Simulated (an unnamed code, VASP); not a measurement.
**TlS: VASP beside the unnamed code**

Contents of INCAR:

```
PREC = Accurate ; ENCUT = 600
EDIFF = 1E-6 ; ISMEAR = -1
SIGMA = 0.05 ; LREAL = F
LASPH = T ; NELM = 60
ALGO = Normal ; ISIF = 3
LWAVE = F ; LCHARG = F
MAGMOM = 0 0 0 0 0 0 ; LORBIT = 11
LSORBIT = T ; GGA_COMPAT = F
GGA = CA ; IBRION = 2
NSW = 60 ; EDIFFG = -0.01
```

Contents of KPOINTS:

```
regular mesh
0
Gamma
  6 6 6
```

Contents of POSCAR:

```
TlS
1.0
    0.0000000000      2.9286600000      2.9286600000
    2.9286600000      0.0000000000      2.9286600000
    2.9286600000      2.9286600000      0.0000000000
Tl S
1 1
Direct
    0.0000000000      0.0000000000      0.0000000000
    0.5000000000      0.5000000000      0.5000000000
```

The input input.yaml:

```yaml
crystal:
  lattice:
    - [0.0, 2.92866, 2.92866]
    - [2.92866, 0.0, 2.92866]
    - [2.92866, 2.92866, 0.0]
  atoms:
    - { symbol: Tl, position: [0.0, 0.0, 0.0] }
    - { symbol: S, position: [0.5, 0.5, 0.5] }
hamiltonian:
  xc: lda
  pseudopotentials: { kind: paw_fr }
magnetization:
  noncollinear: true
  spin_orbit: true
kpoints:
  mp_grid: { grid: [6, 6, 6] }
scf:
  occupations: { method: fermi_dirac, width: 0.05 }
output:
  forces: true
  stress: true
  eigenvalues: true
relax:
  f_tol: 0.01
  max_steps: 40
  cell: { stress_tol: 0.05 }
```

The cell was built by a generator and needn't be a form met in nature.

Alike in both runs: task relaxation of cell and atoms; functional LDA; k mesh 6 × 6 × 6; occupations fermi-dirac, width 0.05 eV; spin-orbit coupling, no magnetisation.

|  | VASP | unnamed code |
| --- | --- | --- |
| version | VASP 6.6.1 | unnamed code |
| potentials or method | VASP PAW LDA potentials, release 64 (Tl_d, S) | unnamed-code PAW |
| plane-wave cutoff (eV) | 600 | 420 |
| valence electrons in the cell | 19 | 19 |

VASP gave:

| Item | Value |
| --- | --- |
| gap on the k mesh at the Fermi level, each at its own relaxed structure (eV) | none |
| relaxed volume (Å³/atom) | 22.72 |
| relaxed cell length with the largest relative difference (Å) | 4.005 |
| energy change over the relaxation (meV/atom) | -43 |

Estimate the unnamed code's values.

gap on the k mesh at the Fermi level, each at its own relaxed structure (eV): none; relaxed volume (Å³/atom): 22.61; relaxed cell length with the largest relative difference (Å): 3.999; energy change over the relaxation (meV/atom): -47.

A gap of «none» marks a metal or a gap that the smearing closes.

Caveats: the plane-wave basis is chosen anew once the cell has moved, so the energies of steps on either side of that aren't comparable (unnamed code); the PAW data sets come from PBE, with cores solved anew for the run's functional, which leaves a small shift of forces and pressure (unnamed code).

How long it took:

|  | VASP | unnamed code |
| --- | --- | --- |
| wall time | not given | 13 s |
| run on | 1 core | 2 threads |
| processor | Intel Xeon Platinum 8488C (Sapphire Rapids) | Arm Neoverse V1 |
| launch command | `mpirun -np 1 vasp_ncl > vasp.out` | `dft run input.yaml --threads 2 --pin off --max-ram 5632MiB --backend cpu --events-out ev --progress --plain --runs-dir out` |

Each time is that of a single run on a shared host, so it is rough. The unnamed code's time covers its whole relaxation, of 6 steps. The unnamed code was a development build. These times show the scale of the cost.
